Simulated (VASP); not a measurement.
Method: PW91 GGA, VASP's PBE PAW potentials (set 64) (plane waves; VASP).

A VASP calculation is set up with these files.

File KPOINTS:
```
kpoints
0
G
 7 7 7
```

POSCAR:
```
SrTe
6.6510220
  0.0000000000   0.5000000210   0.5000000210
  0.5000000210   0.0000000000   0.5000000210
  0.5000000210   0.5000000210   0.0000000000
Sr Te
1 1
Cartesian
  0.0000000000   0.0000000000   0.0000000000
  0.5000000210   0.5000000210   0.5000000210
```

### INCAR
```
ALGO  =  Normal
EDIFF  =  1E-7
ENCUT  =  520
GGA  =  91
ISIF  =  2
ISMEAR  =  0
LASPH  =  T
LCHARG  =  F
LMAXMIX  =  4
LREAL  =  F
LWAVE  =  F
NELM  =  100
PREC  =  Accurate
SIGMA  =  0.05
SYSTEM  =  SrTe
```

POTCAR, in this order: Sr_sv Te (PBE.64 set). Program: vasp_std.

The run wrote:

OSZICAR:
```
       N       E                     dE             d eps       ncg     rms          rms(c)
DAV:   1     0.731329392968E+02    0.73133E+02   -0.70531E+03   480   0.116E+03
DAV:   2    -0.354795914044E+01   -0.76681E+02   -0.72595E+02   580   0.206E+02
DAV:   3    -0.827683970214E+01   -0.47289E+01   -0.46907E+01   728   0.461E+01
DAV:   4    -0.844727735554E+01   -0.17044E+00   -0.17029E+00   732   0.825E+00
DAV:   5    -0.844984111975E+01   -0.25638E-02   -0.25636E-02   652   0.103E+00    0.151E+01
DAV:   6    -0.835197297518E+01    0.97868E-01   -0.19345E-01   584   0.253E+00    0.918E+00
DAV:   7    -0.835429484446E+01   -0.23219E-02   -0.21752E-01   660   0.307E+00    0.931E-01
DAV:   8    -0.835286872560E+01    0.14261E-02   -0.26962E-02   576   0.831E-01    0.294E-01
DAV:   9    -0.835309079140E+01   -0.22207E-03   -0.98619E-04   616   0.252E-01    0.963E-02
DAV:  10    -0.835322647052E+01   -0.13568E-03   -0.12960E-04   584   0.806E-02    0.227E-02
DAV:  11    -0.835324194919E+01   -0.15479E-04   -0.17753E-05   640   0.298E-02    0.247E-02
DAV:  12    -0.835324217607E+01   -0.22688E-06   -0.13419E-06   648   0.659E-03    0.158E-03
DAV:  13    -0.835324225880E+01   -0.82737E-07   -0.21547E-07   592   0.292E-03
   1 F= -.83532423E+01 E0= -.83532423E+01  d E =-.130130E-12
```

### OUTCAR
```
------------------------ aborting loop because EDIFF is reached ----------------------------------------
  FORCE on cell =-STRESS in cart. coord.  units (eV):
  Direction    XX          YY          ZZ          XY          YZ          ZX
  --------------------------------------------------------------------------------------
  Total        0.4862704      0.4862704      0.4862704     -0.0000000     -0.0000000      0.0000000
  in kB       10.5921286     10.5921286     10.5921286     -0.0000000     -0.0000000      0.0000000
  external PRESSURE =      10.5921286 kB  Pullay stress =       0.0000000 kB
  volume of cell :       73.55
      direct lattice vectors                 reciprocal lattice vectors
     0.000000000  3.325511140  3.325511140    -0.150352827  0.150352827  0.150352827
     3.325511140  0.000000000  3.325511140     0.150352827 -0.150352827  0.150352827
     3.325511140  3.325511140  0.000000000     0.150352827  0.150352827 -0.150352827
 POSITION                                       TOTAL-FORCE (eV/Angst)
 -----------------------------------------------------------------------------------
      0.00000      0.00000      0.00000         0.000000     -0.000000      0.000000
      3.32551      3.32551      3.32551        -0.000000      0.000000     -0.000000
 -----------------------------------------------------------------------------------
    total drift:                                0.000000      0.000000      0.000000
  FREE ENERGIE OF THE ION-ELECTRON SYSTEM (eV)
  ---------------------------------------------------
  free  energy   TOTEN  =        -8.3532422588 eV

  energy  without entropy=       -8.3532422588  energy(sigma->0) =       -8.35324226
```
(Selected blocks of OUTCAR.)

### OUTCAR
```
 val. band max:        2.8437580024   @ k =   0.0000   0.0000   0.0000

 cond. band min:       4.5769039346   @ k =   0.4286   0.4286   0.0000


 Fermi energy:         3.0748587567

 k-point     1 :       0.0000    0.0000    0.0000
  band No.  band energies     occupation
      1     -31.7646      2.00000
      2     -13.8215      2.00000
      3     -13.8215      2.00000
      4     -13.8215      2.00000
      5      -7.1318      2.00000
      6       2.8438      2.00000
      7       2.8438      2.00000
      8       2.8438      2.00000
      9       5.7347      0.00000
     10       6.0977      0.00000
     11       6.0977      0.00000
     12       6.0977      0.00000

 k-point     2 :       0.1429    0.0000    0.0000
  band No.  band energies     occupation
      1     -31.7637      2.00000
      2     -13.8468      2.00000
      3     -13.8225      2.00000
      4     -13.8225      2.00000
      5      -7.0197      2.00000
      6       2.0160      2.00000
      7       2.5553      2.00000
      8       2.5553      2.00000
      9       5.9867      0.00000
     10       6.3657      0.00000
     11       6.3657      0.00000
     12       6.8344      0.00000

 k-point     3 :       0.2857    0.0000    0.0000
  band No.  band energies     occupation
      1     -31.7618      2.00000
      2     -13.9023      2.00000
      3     -13.8250      2.00000
      4     -13.8250      2.00000
      5      -6.7522      2.00000
      6       0.8247      2.00000
      7       2.0661      2.00000
      8       2.0661      2.00000
      9       6.1387      0.00000
     10       7.0370      0.00000
     11       7.0370      0.00000
     12       8.3396      0.00000

 k-point     4 :       0.4286    0.0000    0.0000
  band No.  band energies     occupation
      1     -31.7603      2.00000
      2     -13.9454      2.00000
      3     -13.8269      2.00000
      4     -13.8269      2.00000
      5      -6.5177      2.00000
      6       0.0894      2.00000
...
```

Unless said otherwise, spin-orbit coupling is left out, though it shifts the bands of the heavy elements here.

The compound is SrTe in the rock salt structure. This cell is one point of a volume scan, at 0.97 of the reference volume.
